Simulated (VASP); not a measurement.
Here is the system:

```xyz
1
Lattice="-1.4599 1.4599 1.4599 1.4599 -1.4599 1.4599 1.4599 1.4599 -1.4599" Properties=species:S:1:pos:R:3 pbc="T T T"
V      0.0000     0.0000     0.0000
```

Calculation: LDA (Ceperley-Alder, Perdew-Zunger), VASP's LDA PAW potentials (set 64) (plane waves; VASP). Run with 480 eV cut-off, 20×20×20 Γ-centred mesh, first-order Methfessel-Paxton smearing of 0.10 eV, potentials V_sv.

Stress in GPa, positive for a compressed cell; the cube axes lie along x, y and z, and the ions stay on their sites.

| strain | σxx | σyy | σzz |
|---|---|---|---|
| none | 1.57 | 1.57 | 1.57 |
| εxx = +0.5 %, εyy = +0.5 % | -0.80 | -0.80 | -0.02 |
| εxx = -0.5 %, εyy = -0.5 % | 4.06 | 4.06 | 3.25 |
| εxx = +1.0 %, εyy = +1.0 % | -3.08 | -3.08 | -1.54 |
| εxx = -1.0 %, εyy = -1.0 % | 6.65 | 6.65 | 5.02 |
| εxx = +1.5 %, εyy = +1.5 % | -5.28 | -5.28 | -2.98 |
| εxx = -1.5 %, εyy = -1.5 % | 9.33 | 9.33 | 6.88 |
| εxx = +2.0 %, εyy = +2.0 % | -7.39 | -7.39 | -4.37 |
| εxx = -2.0 %, εyy = -2.0 % | 12.15 | 12.15 | 8.80 |

Problem. Fit C11 and C12 to these rows, and predict the stress for εxx = +3.0 %, εyy = +3.0 %.

Solution. Least squares on Δσ_i = −C11 ε_i − C12 (ε_j + ε_k) over all components shown gives C11 = 323 GPa and C12 = 164 GPa, and so σxx, σyy, σzz = -13.06, -13.06, -8.29 GPa. The run gave -11.27, -11.27, -7.04 GPa; the difference holds the non-linear terms and numerical noise.

Left out are shears, moved atoms, failed runs and, from the fit, strains over 2.5 %.

The compound is V in the bcc structure. The run is not spin-polarised, so no magnetic state was tried.
